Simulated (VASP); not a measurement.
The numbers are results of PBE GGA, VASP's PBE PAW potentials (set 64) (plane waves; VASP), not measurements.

A VASP calculation is set up with these files.

INCAR:
```
SYSTEM = Mo32Se64
PREC = Normal
ENCUT = 400
EDIFF = 1E-6
NELM = 100
ALGO = Fast
LREAL = Auto
LASPH = .TRUE.
ISMEAR = 0
SIGMA = 0.05
GGA = PE
LMAXMIX = 4
LWAVE = .FALSE.
LCHARG = .FALSE.
NELMIN = 4
SYMPREC = 1E-4
LVHAR = .TRUE.
LORBIT = 11
```

**POSCAR**
```
Mo32Se64
1
   13.2647674580     0.0000000000     0.0000000000
   -6.6323837292    11.4876250628     0.0000000000
    0.0000000000     0.0000000000    15.3559656490
Mo Se
32 64
Direct
  0.0000000000   0.0000000000   0.2500000000
  0.0000000000   0.0000000000   0.7500000000
  0.0000000000   0.2500000000   0.2500000000
  0.0000000000   0.2500000000   0.7500000000
  0.0000000000   0.5000000000   0.2500000000
  0.0000000000   0.5000000000   0.7500000000
  0.0000000000   0.7500000000   0.2500000000
  0.0000000000   0.7500000000   0.7500000000
  0.2500000000   0.0000000000   0.2500000000
  0.2500000000   0.0000000000   0.7500000000
  0.2500000000   0.2500000000   0.2500000000
  0.2500000000   0.2500000000   0.7500000000
  0.2500000000   0.5000000000   0.2500000000
  0.2500000000   0.5000000000   0.7500000000
  0.2500000000   0.7500000000   0.2500000000
  0.2500000000   0.7500000000   0.7500000000
  0.5000000000   0.0000000000   0.2500000000
  0.5000000000   0.0000000000   0.7500000000
  0.5000000000   0.2500000000   0.2500000000
  0.5000000000   0.2500000000   0.7500000000
  0.5000000000   0.5000000000   0.2500000000
  0.5000000000   0.5000000000   0.7500000000
  0.5000000000   0.7500000000   0.2500000000
  0.5000000000   0.7500000000   0.7500000000
  0.7500000000   0.0000000000   0.2500000000
  0.7500000000   0.0000000000   0.7500000000
  0.7500000000   0.2500000000   0.2500000000
  0.7500000000   0.2500000000   0.7500000000
  0.7500000000   0.5000000000   0.2500000000
  0.7500000000   0.5000000000   0.7500000000
  0.7500000000   0.7500000000   0.2500000000
  0.7500000000   0.7500000000   0.7500000000
  0.0833330000   0.1666670000   0.3586344515
  0.1666670000   0.0833330000   0.6413655485
  0.1666670000   0.0833330000   0.8586344515
  0.0833330000   0.1666670000   0.1413655485
  0.0833330000   0.4166670000   0.3586344515
  0.1666670000   0.3333330000   0.6413655485
  0.1666670000   0.3333330000   0.8586344515
  0.0833330000   0.4166670000   0.1413655485
  0.0833330000   0.6666670000   0.3586344515
  0.1666670000   0.5833330000   0.6413655485
  0.1666670000   0.5833330000   0.8586344515
  0.0833330000   0.6666670000   0.1413655485
  0.0833330000   0.9166670000   0.3586344515
  0.1666670000   0.8333330000   0.6413655485
  0.1666670000   0.8333330000   0.8586344515
  0.0833330000   0.9166670000   0.1413655485
  0.3333330000   0.1666670000   0.3586344515
  0.4166670000   0.0833330000   0.6413655485
  0.4166670000   0.0833330000   0.8586344515
  0.3333330000   0.1666670000   0.1413655485
  0.3333330000   0.4166670000   0.3586344515
  0.4166670000   0.3333330000   0.6413655485
  0.4166670000   0.3333330000   0.8586344515
  0.3333330000   0.4166670000   0.1413655485
  0.3333330000   0.6666670000   0.3586344515
  0.4166670000   0.5833330000   0.6413655485
  0.4166670000   0.5833330000   0.8586344515
  0.3333330000   0.6666670000   0.1413655485
  0.3333330000   0.9166670000   0.3586344515
  0.4166670000   0.8333330000   0.6413655485
  0.4166670000   0.8333330000   0.8586344515
  0.3333330000   0.9166670000   0.1413655485
  0.5833330000   0.1666670000   0.3586344515
  0.6666670000   0.0833330000   0.6413655485
  0.6666670000   0.0833330000   0.8586344515
  0.5833330000   0.1666670000   0.1413655485
  0.5833330000   0.4166670000   0.3586344515
  0.6666670000   0.3333330000   0.6413655485
  0.6666670000   0.3333330000   0.8586344515
  0.5833330000   0.4166670000   0.1413655485
  0.5833330000   0.6666670000   0.3586344515
  0.6666670000   0.5833330000   0.6413655485
  0.6666670000   0.5833330000   0.8586344515
  0.5833330000   0.6666670000   0.1413655485
  0.5833330000   0.9166670000   0.3586344515
  0.6666670000   0.8333330000   0.6413655485
  0.6666670000   0.8333330000   0.8586344515
  0.5833330000   0.9166670000   0.1413655485
  0.8333330000   0.1666670000   0.3586344515
  0.9166670000   0.0833330000   0.6413655485
  0.9166670000   0.0833330000   0.8586344515
  0.8333330000   0.1666670000   0.1413655485
  0.8333330000   0.4166670000   0.3586344515
  0.9166670000   0.3333330000   0.6413655485
  0.9166670000   0.3333330000   0.8586344515
  0.8333330000   0.4166670000   0.1413655485
  0.8333330000   0.6666670000   0.3586344515
  0.9166670000   0.5833330000   0.6413655485
  0.9166670000   0.5833330000   0.8586344515
  0.8333330000   0.6666670000   0.1413655485
  0.8333330000   0.9166670000   0.3586344515
  0.9166670000   0.8333330000   0.6413655485
  0.9166670000   0.8333330000   0.8586344515
  0.8333330000   0.9166670000   0.1413655485
```

**KPOINTS**
```
kpoints
0
Gamma
  1 1 1
0 0 0
```

POTCAR, in this order: Mo Se (PBE.64 set). Program: vasp_gam. Read from the step before: WAVECAR.

Output of the run:

### OUTCAR
```
 ion  position               nearest neighbor table
   1  0.000  0.000  0.250-  45 2.54  48 2.54  33 2.54  36 2.54  93 2.54  96 2.54  11 3.32  31 3.32
                             3 3.32   7 3.32  25 3.32   9 3.32
   2  0.000  0.000  0.750-  82 2.54  83 2.54  94 2.54  95 2.54  34 2.54  35 2.54  12 3.32  32 3.32
                             4 3.32   8 3.32  26 3.32  10 3.32
   3  0.000  0.250  0.250-  33 2.54  36 2.54  37 2.54  40 2.54  81 2.54  84 2.54  13 3.32  25 3.32
                             1 3.32   5 3.32  11 3.32  27 3.32
   4  0.000  0.250  0.750-  86 2.54  87 2.54  82 2.54  83 2.54  38 2.54  39 2.54  14 3.32  26 3.32
                             2 3.32   6 3.32  12 3.32  28 3.32
   5  0.000  0.500  0.250-  37 2.54  40 2.54  41 2.54  44 2.54  85 2.54  88 2.54  15 3.32  27 3.32
                             3 3.32   7 3.32  13 3.32  29 3.32
   6  0.000  0.500  0.750-  90 2.54  91 2.54  86 2.54  87 2.54  42 2.54  43 2.54  16 3.32  28 3.32
                             4 3.32   8 3.32  14 3.32  30 3.32
   7  0.000  0.750  0.250-  41 2.54  44 2.54  45 2.54  48 2.54  89 2.54  92 2.54   9 3.32  29 3.32
                             1 3.32   5 3.32  15 3.32  31 3.32
   8  0.000  0.750  0.750-  94 2.54  95 2.54  90 2.54  91 2.54  46 2.54  47 2.54  10 3.32  30 3.32
                             2 3.32   6 3.32  16 3.32  32 3.32
   9  0.250  0.000  0.250-  61 2.54  64 2.54  49 2.54  52 2.54  45 2.54  48 2.54   7 3.32  19 3.32
                            15 3.32  11 3.32  17 3.32   1 3.32
  10  0.250  0.000  0.750-  34 2.54  35 2.54  46 2.54  47 2.54  50 2.54  51 2.54   8 3.32  20 3.32
                            16 3.32  12 3.32  18 3.32   2 3.32
  11  0.250  0.250  0.250-  49 2.54  52 2.54  53 2.54  56 2.54  33 2.54  36 2.54   1 3.32  21 3.32
                            13 3.32   9 3.32  19 3.32   3 3.32
  12  0.250  0.250  0.750-  38 2.54  39 2.54  34 2.54  35 2.54  54 2.54  55 2.54   2 3.32  22 3.32
                            14 3.32  10 3.32  20 3.32   4 3.32
  13  0.250  0.500  0.250-  53 2.54  56 2.54  57 2.54  60 2.54  37 2.54  40 2.54   3 3.32  23 3.32
                            15 3.32  11 3.32  21 3.32   5 3.32
  14  0.250  0.500  0.750-  42 2.54  43 2.54  38 2.54  39 2.54  58 2.54  59 2.54   4 3.32  24 3.32
                            16 3.32  12 3.32  22 3.32   6 3.32
  15  0.250  0.750  0.250-  57 2.54  60 2.54  61 2.54  64 2.54  41 2.54  44 2.54   5 3.32  17 3.32
                            13 3.32   9 3.32   7 3.32  23 3.32
  16  0.250  0.750  0.750-  46 2.54  47 2.54  42 2.54  43 2.54  62 2.54  63 2.54   6 3.32  18 3.32
                            14 3.32  10 3.32   8 3.32  24 3.32
  17  0.500  0.000  0.250-  77 2.54  80 2.54  65 2.54  68 2.54  61 2.54  64 2.54  15 3.32  27 3.32
                            23 3.32  19 3.32  25 3.32   9 3.32
  18  0.500  0.000  0.750-  50 2.54  51 2.54  62 2.54  63 2.54  66 2.54  67 2.54  16 3.32  28 3.32
                            24 3.32  20 3.32  26 3.32  10 3.32
  19  0.500  0.250  0.250-  65 2.54  68 2.54  69 2.54  72 2.54  49 2.54  52 2.54   9 3.32  29 3.32
                            21 3.32  17 3.32  27 3.32  11 3.32
  20  0.500  0.250  0.750-  54 2.54  55 2.54  50 2.54  51 2.54  70 2.54  71 2.54  10 3.32  30 3.32
                            22 3.32  18 3.32  28 3.32  12 3.32
  21  0.500  0.500  0.250-  69 2.54  72 2.54  73 2.54  76 2.54  53 2.54  56 2.54  11 3.32  31 3.32
                            23 3.32  19 3.32  29 3.32  13 3.32
  22  0.500  0.500  0.750-  58 2.54  59 2.54  54 2.54  55 2.54  74 2.54  75 2.54  12 3.32  32 3.32
                            24 3.32  20 3.32  30 3.32  14 3.32
  23  0.500  0.750  0.250-  73 2.54  76 2.54  77 2.54  80 2.54  57 2.54  60 2.54  13 3.32  25 3.32
                            21 3.32  17 3.32  15 3.32  31 3.32
  24  0.500  0.750  0.750-  62 2.54  63 2.54  58 2.54  59 2.54  78 2.54  79 2.54  14 3.32  26 3.32
                            22 3.32  18 3.32  16 3.32  32 3.32
  25  0.750  0.000  0.250-  93 2.54  96 2.54  81 2.54  84 2.54  77 2.54  80 2.54   3 3.32  23 3.32
                            27 3.32  31 3.32  17 3.32   1 3.32
  26  0.750  0.000  0.750-  66 2.54  67 2.54  78 2.54  79 2.54  82 2.54  83 2.54   4 3.32  24 3.32
                            28 3.32  32 3.32  18 3.32   2 3.32
  27  0.750  0.250  0.250-  81 2.54  84 2.54  85 2.54  88 2.54  65 2.54  68 2.54   5 3.32  17 3.32
                            25 3.32  29 3.32   3 3.32  19 3.32
  28  0.750  0.250  0.750-  70 2.54  71 2.54  66 2.54  67 2.54  86 2.54  87 2.54   6 3.32  18 3.32
                            26 3.32  30 3.32   4 3.32  20 3.32
  29  0.750  0.500  0.250-  85 2.54  88 2.54  89 2.54  92 2.54  69 2.54  72 2.54   7 3.32  19 3.32
                            27 3.32  31 3.32   5 3.32  21 3.32
  30  0.750  0.500  0.750-  74 2.54  75 2.54  70 2.54  71 2.54  90 2.54  91 2.54   8 3.32  20 3.32
                            28 3.32  32 3.32   6 3.32  22 3.32
  31  0.750  0.750  0.250-  89 2.54  92 2.54  93 2.54  96 2.54  73 2.54  76 2.54   1 3.32  21 3.32
                            25 3.32  29 3.32   7 3.32  23 3.32
  32  0.750  0.750  0.750-  78 2.54  79 2.54  74 2.54  75 2.54  94 2.54  95 2.54   2 3.32  22 3.32
                            26 3.32  30 3.32   8 3.32  24 3.32
  33  0.083  0.167  0.359-   3 2.54   1 2.54  11 2.54
  34  0.167  0.083  0.641-  10 2.54  12 2.54   2 2.54
  35  0.167  0.083  0.859-  10 2.54  12 2.54   2 2.54
  36  0.083  0.167  0.141-   3 2.54   1 2.54  11 2.54
  37  0.083  0.417  0.359-   5 2.54   3 2.54  13 2.54
  38  0.167  0.333  0.641-  12 2.54  14 2.54   4 2.54
  39  0.167  0.333  0.859-  12 2.54  14 2.54   4 2.54
  40  0.083  0.417  0.141-   5 2.54   3 2.54  13 2.54
  41  0.083  0.667  0.359-   7 2.54   5 2.54  15 2.54
  42  0.167  0.583  0.641-  14 2.54  16 2.54   6 2.54
...
```

**OSZICAR**
```
       N       E                     dE             d eps       ncg     rms          rms(c)
DAV:   1    -0.641042975482E+03   -0.64104E+03   -0.12889E-05   846   0.339E-03    0.275E-03
RMM:   2    -0.641042975217E+03    0.26462E-06   -0.26293E-06   476   0.178E-03    0.154E-03
RMM:   3    -0.641042975199E+03    0.18299E-07   -0.35212E-07   498   0.797E-04    0.575E-04
RMM:   4    -0.641042975153E+03    0.46566E-07   -0.38031E-08   297   0.388E-04
   1 F= -.64104298E+03 E0= -.64104298E+03  d E =-.104022E-14
```

### OUTCAR
```
------------------------ aborting loop because EDIFF is reached ----------------------------------------
  FORCE on cell =-STRESS in cart. coord.  units (eV):
  Direction    XX          YY          ZZ          XY          YZ          ZX
  --------------------------------------------------------------------------------------
  Total       -1.0349394     -1.0349393      1.4689726      0.0000000      0.0000000      0.0000000
  in kB       -0.7086283     -0.7086282      1.0058130      0.0000000      0.0000000      0.0000000
  external PRESSURE =      -0.1371478 kB  Pullay stress =       0.0000000 kB
  volume of cell :     2339.95
      direct lattice vectors                 reciprocal lattice vectors
    13.264767458  0.000000000  0.000000000     0.075387677  0.043525097  0.000000000
    -6.632383729 11.487625063  0.000000000     0.000000000  0.087050195  0.000000000
     0.000000000  0.000000000 15.355965649     0.000000000  0.000000000  0.065121271
  FREE ENERGIE OF THE ION-ELECTRON SYSTEM (eV)
  ---------------------------------------------------
  free  energy   TOTEN  =      -641.0429751526 eV

  energy  without entropy=     -641.0429751526  energy(sigma->0) =     -641.04297515

 total charge

# of ion       s       p       d       tot
------------------------------------------
    1        0.385   0.511   4.354   5.249
    2        0.385   0.511   4.354   5.249
    3        0.385   0.511   4.354   5.249
    4        0.385   0.511   4.354   5.249
    5        0.385   0.511   4.354   5.249
    6        0.385   0.511   4.354   5.249
    7        0.385   0.511   4.354   5.249
    8        0.385   0.511   4.354   5.249
    9        0.385   0.511   4.354   5.249
   10        0.385   0.511   4.354   5.249
   11        0.385   0.511   4.354   5.249
   12        0.385   0.511   4.354   5.249
   13        0.385   0.511   4.354   5.249
   14        0.385   0.511   4.354   5.249
   15        0.385   0.511   4.354   5.249
   16        0.385   0.511   4.354   5.249
   17        0.385   0.511   4.354   5.249
   18        0.385   0.511   4.354   5.249
   19        0.385   0.511   4.354   5.249
   20        0.385   0.511   4.354   5.249
   21        0.385   0.511   4.354   5.249
   22        0.385   0.511   4.354   5.249
   23        0.385   0.511   4.354   5.249
   24        0.385   0.511   4.354   5.249
   25        0.385   0.511   4.354   5.249
   26        0.385   0.511   4.354   5.249
   27        0.385   0.511   4.354   5.249
   28        0.385   0.511   4.354   5.249
   29        0.385   0.511   4.354   5.249
   30        0.385   0.511   4.354   5.249
   31        0.385   0.511   4.354   5.249
   32        0.385   0.511   4.354   5.249
   33        1.479   2.318   0.059   3.856
   34        1.479   2.318   0.059   3.856
   35        1.479   2.318   0.059   3.856
   36        1.479   2.318   0.059   3.856
   37        1.479   2.318   0.059   3.856
   38        1.479   2.318   0.059   3.856
   39        1.479   2.318   0.059   3.856
   40        1.479   2.318   0.059   3.856
   41        1.479   2.318   0.059   3.856
   42        1.479   2.318   0.059   3.856
   43        1.479   2.318   0.059   3.856
   44        1.479   2.318   0.059   3.856
   45        1.479   2.318   0.059   3.856
   46        1.479   2.318   0.059   3.856
   47        1.479   2.318   0.059   3.856
   48        1.479   2.318   0.059   3.856
   49        1.479   2.318   0.059   3.856
   50        1.479   2.318   0.059   3.856
   51        1.479   2.318   0.059   3.856
   52        1.479   2.318   0.059   3.856
   53        1.479   2.318   0.059   3.856
   54        1.479   2.318   0.059   3.856
   55        1.479   2.318   0.059   3.856
   56        1.479   2.318   0.059   3.856
   57        1.479   2.318   0.059   3.856
   58        1.479   2.318   0.059   3.856
   59        1.479   2.318   0.059   3.856
   60        1.479   2.318   0.059   3.856
   61        1.479   2.318   0.059   3.856
   62        1.479   2.318   0.059   3.856
   63        1.479   2.318   0.059   3.856
   64        1.479   2.318   0.059   3.856
   65        1.479   2.318   0.059   3.856
   66        1.479   2.318   0.059   3.856
   67        1.479   2.318   0.059   3.856
   68        1.479   2.318   0.059   3.856
   69        1.479   2.318   0.059   3.856
   70        1.479   2.318   0.059   3.856
   71        1.479   2.318   0.059   3.856
   72        1.479   2.318   0.059   3.856
   73        1.479   2.318   0.059   3.856
   74        1.479   2.318   0.059   3.856
   75        1.479   2.318   0.059   3.856
   76        1.479   2.318   0.059   3.856
   77        1.479   2.318   0.059   3.856
   78        1.479   2.318   0.059   3.856
   79        1.479   2.318   0.059   3.856
   80        1.479   2.318   0.059   3.856
   81        1.479   2.318   0.059   3.856
   82        1.479   2.318   0.059   3.856
   83        1.479   2.318   0.059   3.856
   84        1.479   2.318   0.059   3.856
   85        1.479   2.318   0.059   3.856
   86        1.479   2.318   0.059   3.856
   87        1.479   2.318   0.059   3.856
   88        1.479   2.318   0.059   3.856
...
```
(Selected blocks of OUTCAR.)

The supercell is sampled at Γ alone, which is coarse: total energies, pressure and levels can be off, energies of defects by several tenths of an eV.

The cell is a supercell, built from a database entry that may be metastable or hypothetical.
